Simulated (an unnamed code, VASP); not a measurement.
## CsBe3Ge3: VASP beside the unnamed code

```
CELL_PARAMETERS angstrom
5.38798 0.00000 0.00000
0.00000 5.38798 0.00000
0.00000 0.00000 5.38798
ATOMIC_POSITIONS crystal
Cs 0.00000 0.00000 0.00000
Be 0.00000 0.50000 0.50000
Be 0.50000 0.00000 0.50000
Be 0.50000 0.50000 0.00000
Ge 0.50000 0.00000 0.00000
Ge 0.00000 0.50000 0.00000
Ge 0.00000 0.00000 0.50000
```

Change from the starting cell: species swapped into the Ca3PCl3 type (Pm-3m, No. 221).

Alike in both runs: functional PBE; k mesh 4 × 4 × 4; occupations gaussian, width 0.1 eV; no spin polarisation.

The unnamed code relaxed the structure, and its values are those at the end. VASP's run is a single point on that final structure, the one shown.

|  | VASP | unnamed code |
| --- | --- | --- |
| version | VASP 6.6.1 | unnamed code |
| potentials or method | VASP PAW PBE potentials, release 64 (Cs_sv, Be, Ge_d) | scalar-relativistic, plane waves, PAW |
| plane-wave cutoff (eV) | 520 | 420 |
| valence electrons in the cell | 57 | 57 |

|  | VASP | unnamed code | unnamed code less VASP |
| --- | --- | --- | --- |
| gap on the k mesh at the Fermi level (eV) | none | none | - |
| pressure (GPa) | 0.7 | 0.3 | -0.43 |

A gap of «none» marks a metal or a gap that the smearing closes. With one functional, cell and mesh, what is left measures potentials, basis and numerics.

Spin-orbit coupling is left out, which matters for the levels of Cs.

How long it took:

- unnamed code: 19 s of wall time on 1 thread of an Intel Xeon Platinum 8488C (Sapphire Rapids), started by `dft run input.yaml --threads 1 --pin off --max-ram 2048MiB --backend cpu --events-out ev --progress --plain --runs-dir out`.

Each time is that of a single run on a host shared with other jobs, which can slow it. The unnamed code's time covers its whole relaxation, of 3 steps. The unnamed code was a development build.
